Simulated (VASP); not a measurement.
# Ga20As20HF in VASP: further runs, part 2 of 2

VASP 6.6.1. The steps go on from the part before.

### 3 Single point, optB86b-vdW

Input file INCAR:

```
PREC = Accurate
ENCUT = 400
EDIFF = 1E-6
ISMEAR = 0
SIGMA = 0.03
LREAL = Auto
LASPH = True
NELM = 60
ALGO = Fast
ISIF = 2
LWAVE = False
LCHARG = False
GGA = MK
LUSE_VDW = True
AGGAC = 0.0
PARAM1 = 0.1234
PARAM2 = 1.0
NBANDS = 211
ISYM = 0
```

Input file KPOINTS:

```
Automatic mesh
0
Gamma
  3 2 1
```

Input file POSCAR:

```
Ga20As20HF
1.0
    7.9945492681      0.0000000000      0.0000000000
    0.0000000000     11.3060000000      0.0000000000
    0.0000000000      0.0000000000     23.4945492681
Ga As F H
20 20 1 1
Direct
    0.0000000000      0.0000000000      0.1064000000
    0.7497000000      0.2233000000      0.1989000000
    0.2506000000      0.2221000000      0.1994000000
    0.5000000000      0.0000000000      0.1064000000
    0.5000000000      0.9713000000      0.2748000000
    0.2535000000      0.2189000000      0.3726000000
    0.7458000000      0.2151000000      0.3705000000
    0.0002000000      0.9712000000      0.2746000000
    0.0003000000      0.0072000000      0.4304000000
    0.5004000000      0.0082000000      0.4321000000
    0.0000000000      0.5000000000      0.1064000000
    0.7501000000      0.7229000000      0.1992000000
    0.2499000000      0.7229000000      0.1986000000
    0.5000000000      0.5000000000      0.1064000000
    0.5013000000      0.4699000000      0.2754000000
    0.2507000000      0.7249000000      0.3659000000
    0.7495000000      0.7144000000      0.3723000000
    0.9989000000      0.4708000000      0.2749000000
    0.9772000000      0.4980000000      0.4319000000
    0.5260000000      0.4713000000      0.4483000000
    0.0006000000      0.3488000000      0.1871000000
    0.4997000000      0.3493000000      0.1872000000
    0.7500000000      0.1250000000      0.1064000000
    0.2500000000      0.1250000000      0.1064000000
    0.5015000000      0.3466000000      0.3624000000
    0.9973000000      0.3415000000      0.3614000000
    0.2499000000      0.0974000000      0.2839000000
    0.7501000000      0.0961000000      0.2822000000
    0.7514000000      0.1115000000      0.4637000000
    0.2492000000      0.1107000000      0.4645000000
    0.0001000000      0.8489000000      0.1869000000
    0.4999000000      0.8489000000      0.1870000000
    0.7500000000      0.6250000000      0.1064000000
    0.2500000000      0.6250000000      0.1064000000
    0.5038000000      0.8460000000      0.3626000000
    0.9965000000      0.8447000000      0.3617000000
    0.2505000000      0.5955000000      0.2818000000
    0.7497000000      0.5967000000      0.2834000000
    0.7496000000      0.6150000000      0.4667000000
    0.2535000000      0.5856000000      0.4470000000
    0.5067000000      0.3686000000      0.5068000000
    0.2333000000      0.6657000000      0.4987000000
```

Potentials or basis: VASP PAW PBE potentials, release 64 (Ga_d, As, F, H).

Run with:

```
> cat potpaw_PBE.64/Ga_d/POTCAR potpaw_PBE.64/As/POTCAR potpaw_PBE.64/F/POTCAR potpaw_PBE.64/H/POTCAR > POTCAR
> mpirun -np 8 vasp_std > vasp.out
```

OUTCAR:

```text
PREC = Accurate
   ENCUT = 400
   EDIFF = 1E-6
   ISMEAR = 0
   LREAL = Auto
   LASPH = True
   NELM = 60
   ISIF = 2
   GGA = MK
   ISYM = 0

 ion  position               nearest neighbor table
   1  0.000  0.000  0.106-  23 2.45  24 2.45  31 2.55
   2  0.750  0.223  0.199-  28 2.43  23 2.44  22 2.47  21 2.47
   3  0.251  0.222  0.199-  27 2.43  24 2.45  22 2.47  21 2.48
   4  0.500  0.000  0.106-  23 2.45  24 2.45  32 2.55
   5  0.500  0.971  0.275-  28 2.45  27 2.46  32 2.48  35 2.50
   6  0.254  0.219  0.373-  25 2.46  30 2.48  26 2.49  27 2.50
   7  0.746  0.215  0.370-  25 2.46  28 2.47  26 2.48  29 2.48
[... 1055 lines left out ...]
  Total       -0.4809768     -5.3973445      1.4587684      0.1422471      0.0650460     -0.0630296
  in kB       -0.3628813     -4.0721207      1.1005933      0.1073208      0.0490751     -0.0475538
  external PRESSURE =      -1.1114696 kB  Pullay stress =       0.0000000 kB

 VOLUME and BASIS-vectors are now :
 -----------------------------------------------------------------------------
  energy-cutoff  :      400.00
  volume of cell :     2123.59
      direct lattice vectors                 reciprocal lattice vectors
     7.994549268  0.000000000  0.000000000     0.125085226  0.000000000  0.000000000
     0.000000000 11.306000000  0.000000000     0.000000000  0.088448611  0.000000000
     0.000000000  0.000000000 23.494549268     0.000000000  0.000000000  0.042563064

 POSITION                                       TOTAL-FORCE (eV/Angst)
 -----------------------------------------------------------------------------------
      0.00000      0.00000      2.49982        -0.004748      0.375674      1.204888
      5.99351      2.52463      4.67307         0.000739      0.009923     -0.017049
      2.00343      2.51106      4.68481        -0.000166      0.003454     -0.021667
      3.99727      0.00000      2.49982         0.003573      0.382351      1.198856
      3.99727     10.98152      6.45630        -0.001399     -0.008420     -0.010579
      2.02662      2.47488      8.75407         0.009725      0.000366      0.026912
[... 34 lines left out ...]
      4.05084      4.16739     11.90704        -0.009999     -0.031720      0.023264
      1.86513      7.52640     11.71673        -0.021441      0.116384      0.154308
 -----------------------------------------------------------------------------------
    total drift:                                0.001209      0.000003     -0.029212

  FREE ENERGIE OF THE ION-ELECTRON SYSTEM (eV)
  ---------------------------------------------------
  free  energy   TOTEN  =       -64.6925307425 eV

  energy  without entropy=      -64.6925307408  energy(sigma->0) =      -64.69253074

Total vdW correction in eV:     79.2340504
```

It took 11 min on 8 MPI ranks of Intel Xeon Platinum 8559C (Emerald Rapids), shared host; peak memory 0.97 GiB.

Results:

- Free energy: -64.6925 eV
- Largest force: 1.438 eV/Å
- Band gap on the k mesh: 0.23 eV, direct

Forces in eV/Å, atoms in the order of the input:
```
Ga  -0.005  0.376  1.205
Ga   0.001  0.010 -0.017
Ga   0.000  0.003 -0.022
Ga   0.004  0.382  1.199
Ga  -0.001 -0.008 -0.011
Ga   0.010  0.000  0.027
Ga  -0.019 -0.005  0.017
Ga   0.002 -0.009  0.001
Ga   0.004  0.000  0.052
Ga  -0.005  0.006  0.028
Ga   0.010  0.377  1.212
Ga   0.000 -0.010  0.009
Ga  -0.001 -0.003 -0.010
Ga  -0.010  0.370  1.229
Ga   0.000  0.000  0.020
Ga  -0.004  0.006  0.021
Ga   0.006 -0.003  0.028
Ga   0.000  0.006 -0.011
Ga  -0.006 -0.015  0.051
Ga  -0.003  0.038 -0.024
As  -0.004 -0.018 -0.020
As   0.002 -0.018 -0.041
As   0.001 -0.371 -1.323
As   0.001 -0.349 -1.272
As  -0.012  0.005  0.007
As   0.019 -0.007  0.021
As  -0.003 -0.001  0.021
As   0.001  0.005  0.022
As   0.017  0.018  0.067
As  -0.018  0.015  0.062
As  -0.002 -0.006 -0.037
As  -0.001 -0.009 -0.017
As   0.001 -0.352 -1.271
As   0.000 -0.378 -1.387
As   0.014  0.000  0.016
As  -0.009 -0.015  0.003
As   0.005 -0.014  0.020
As  -0.005  0.001 -0.016
As  -0.012  0.033  0.070
As   0.054 -0.145 -0.108
F   -0.010 -0.032  0.023
H   -0.021  0.116  0.154
```

Caveat: the cutoff is under 1.25 times the usual one of these potentials, so pressure, stress and relaxed cells hold a basis-set (Pulay) error; the PAW data sets were made with another functional, which shifts forces and pressure a little.

### 4 Single point, rev-vdW-DF2

Changes to INCAR since step 3:

```diff
@@ -16,3 +16,4 @@
 PARAM1 = 0.1234
-PARAM2 = 1.0
+PARAM2 = 0.711357
+ZAB_VDW = -1.8867
 NBANDS = 211
```

KPOINTS is that of step 3.

POSCAR is that of step 3.

Run with:

```
> cat potpaw_PBE.64/Ga_d/POTCAR potpaw_PBE.64/As/POTCAR potpaw_PBE.64/F/POTCAR potpaw_PBE.64/H/POTCAR > POTCAR
> mpirun -np 8 vasp_std > vasp.out
```

Run time: 11 min. Hardware: 8 MPI ranks of Intel Xeon Platinum 8559C (Emerald Rapids), shared host; peak memory 0.97 GiB.

It converged, with:

* Free energy: -74.6942 eV
* Largest force: 1.441 eV/Å
* Band gap on the k mesh: 0.21 eV, direct

Forces on the atoms (eV/Å):
```
Ga  -0.005  0.365  1.175
Ga   0.001  0.014 -0.019
Ga   0.000  0.008 -0.024
Ga   0.003  0.372  1.169
Ga  -0.001 -0.009 -0.010
Ga   0.008  0.007  0.026
Ga  -0.017  0.001  0.015
Ga   0.002 -0.009  0.002
Ga   0.004 -0.010  0.077
Ga  -0.005 -0.006  0.052
Ga   0.010  0.366  1.182
Ga   0.000 -0.006  0.007
Ga  -0.001  0.001 -0.013
Ga  -0.009  0.360  1.199
Ga   0.000  0.001  0.022
Ga  -0.002  0.009  0.025
Ga   0.004  0.005  0.029
Ga   0.000  0.005 -0.010
Ga   0.001 -0.023  0.073
Ga  -0.006  0.060 -0.033
As  -0.004 -0.020 -0.022
As   0.002 -0.020 -0.043
As   0.001 -0.362 -1.328
As   0.001 -0.340 -1.278
As  -0.013  0.004  0.006
As   0.019 -0.008  0.021
As  -0.003  0.000  0.019
As   0.001  0.006  0.020
As   0.016  0.022  0.083
As  -0.016  0.019  0.077
As  -0.002 -0.009 -0.039
As  -0.001 -0.011 -0.020
As   0.001 -0.343 -1.277
As   0.000 -0.369 -1.393
As   0.015 -0.002  0.017
As  -0.010 -0.017  0.005
As   0.006 -0.014  0.019
As  -0.006  0.002 -0.017
As  -0.012  0.037  0.084
As   0.052 -0.135 -0.086
F   -0.013 -0.060  0.060
H   -0.020  0.109  0.148
```

Levels at points of the mesh, in eV from the valence-band top:
```
           k point  band 181  band 182  band 183  band 184  band 185  band 186  band 187  band 188
(0.00, 0.00, 0.00)     -0.56     -0.54     -0.34      0.00      0.21      0.51      0.65      0.76
(0.00, 0.50, 0.00)     -0.53     -0.47     -0.46     -0.46      0.58      0.59      0.90      0.91
```

Caveat: the cutoff is under 1.25 times the usual one of these potentials, so pressure, stress and relaxed cells hold a basis-set (Pulay) error; the PAW data sets were made with another functional, which shifts forces and pressure a little.

### 5 The runs side by side

| level | gap on the mesh (eV) | largest force (eV/Å) |
| --- | --- | --- |
| PBE+D3(BJ) | 0.28 | 1.44 |
| optB86b-vdW | 0.23 | 1.44 |
| rev-vdW-DF2 | 0.21 | 1.44 |

Alike in all rows: task single point; potentials or basis VASP PAW PBE potentials, release 64 (Ga_d, As, F, H); no spin polarisation; cell as given; k mesh 3 × 2 × 1; cutoff (eV) 400; smearing gaussian 0.03 eV.

On the cell as given the gap runs from 0.21 eV (rev-vdW-DF2) to 0.28 eV (PBE+D3(BJ)).

Caveats: the cutoff is under 1.25 times the usual one of these potentials, so pressure, stress and relaxed cells hold a basis-set (Pulay) error; the PAW data sets were made with another functional, which shifts forces and pressure a little (some runs).

Absolute energies hang on the potentials; compare differences alone.
